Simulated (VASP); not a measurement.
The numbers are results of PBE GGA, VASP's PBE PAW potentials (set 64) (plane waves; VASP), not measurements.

VASP ran on this input.

### POSCAR
```
Pt16
1
    5.6097938052     0.0000000000     0.0000000000
    0.0000000000     5.6097938052     0.0000000000
    0.0000000000     0.0000000000    20.1169541747
Pt
16
Direct
  0.2500000000   0.2500000000   0.3553842087
  0.7500000000   0.2500000000   0.3553842087
  0.2500000000   0.7500000000   0.3553842087
  0.7500000000   0.7500000000   0.3553842087
  0.0000000000   0.0000000000   0.4512749973
  0.5000000000   0.0000000000   0.4512749973
  0.0000000000   0.5000000000   0.4512749973
  0.5000000000   0.5000000000   0.4512749973
  0.2500000000   0.2500000000   0.5487250027
  0.7500000000   0.2500000000   0.5487250027
  0.2500000000   0.7500000000   0.5487250027
  0.7500000000   0.7500000000   0.5487250027
  0.0000000000   0.0000000000   0.6446157913
  0.5000000000   0.0000000000   0.6446157913
  0.0000000000   0.5000000000   0.6446157913
  0.5000000000   0.5000000000   0.6446157913
```

INCAR:
```
SYSTEM = Pt16
PREC = Normal; ENCUT = 400; LREAL = .FALSE.
LASPH = .TRUE.
EDIFF = 1E-6; NELM = 100; NELMIN = 4
ALGO = Normal; LMAXMIX = 6
ISMEAR = 1; SIGMA = 0.1
GGA = PE
LWAVE = .FALSE.; LCHARG = .FALSE.; LORBIT = 11
LVHAR = .TRUE.
DIPOL = 0.5 0.5 0.5
LDIPOL = .TRUE.; IDIPOL = 3
```

**KPOINTS**
```
Automatic mesh
0
Gamma
5 5 1
0 0 0
```

POTCAR, in this order: Pt (PBE.64 set). Program: vasp_std. Read from the step before: WAVECAR.

Unless said otherwise, spin-orbit coupling is left out, though it shifts the bands of the heavy elements here.

Task: What does the run give for the energy per atom (σ→0), band gap (on the k-mesh)?

Result: 
```yaml
energy per atom (σ→0): -5.651 eV/atom
band gap (on the k-mesh): none (metal, semimetal or under 0.01 eV)
```

File OSZICAR:
```
       N       E                     dE             d eps       ncg     rms          rms(c)
DAV:   1    -0.904163632111E+02   -0.90416E+02   -0.85816E-05  1240   0.707E-02    0.800E-02
DAV:   2    -0.904168581802E+02   -0.49497E-03   -0.10591E-03  1248   0.254E-01    0.234E-01
DAV:   3    -0.904162814763E+02    0.57670E-03   -0.50657E-04  1296   0.186E-01    0.849E-03
DAV:   4    -0.904162871480E+02   -0.56717E-05   -0.45796E-05  1280   0.208E-02    0.279E-03
DAV:   5    -0.904162873517E+02   -0.20367E-06   -0.92652E-07   744   0.334E-03
   1 F= -.90416287E+02 E0= -.90409934E+02  d E =-.190597E-01
```

The cell is a thin slab with vacuum, built from Pt (fcc): (100) face.
